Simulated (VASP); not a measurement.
```
NbC
1.0
    0.00000     2.24131     2.24131
    2.24131     0.00000     2.24131
    2.24131     2.24131     0.00000
Nb C
1 1
Direct
  0.00000   0.00000   0.00000
  0.50000   0.50000   0.50000
```

Calculation: PBE GGA, VASP's PBE PAW potentials (set 64) (plane waves; VASP). Numerical set-up: 600 eV cut-off, 14×14×14 Γ-centred mesh, first-order Methfessel-Paxton smearing of 0.10 eV, potentials Nb_sv C.

Each row applies one change to this cell, which was relaxed at other settings and keeps the small stress of the first row; at a fixed cut-off the stress holds a Pulay part, so it need not integrate to ΔE exactly. Stress is in GPa, positive when the cell is compressed.

```tsv
change	ΔE (meV/atom)	σxx	σyy	σzz	largest shear component, with its sign (GPa)
none	0.0	-0.09	-0.09	-0.09	0.00
biaxial strain of +4.0 % in the xy plane	76.0	-24.60	-24.60	-8.43	0.00
biaxial strain of -0.5 % in the yz plane	1.4	1.27	3.87	3.87	0.00
uniaxial strain of -3.0 % along y	?	?	?	?	?
biaxial strain of +4.0 % in the yz plane	76.0	-8.43	-24.60	-24.60	0.00
```

Fill in the missing entries.

- uniaxial strain of -3.0 % along y, ΔE (meV/atom): 23.5
- uniaxial strain of -3.0 % along y, σxx: 3.58
- uniaxial strain of -3.0 % along y, σyy: 23.69
- uniaxial strain of -3.0 % along y, σzz: 3.58
- uniaxial strain of -3.0 % along y, largest shear component, with its sign (GPa): 0.00

Failed runs are left out, and for metals the shear rows, which the mesh's noise covers.

The compound is NbC in the rock salt structure. The electron count is odd and the run is not spin-polarised, which forces a metal.
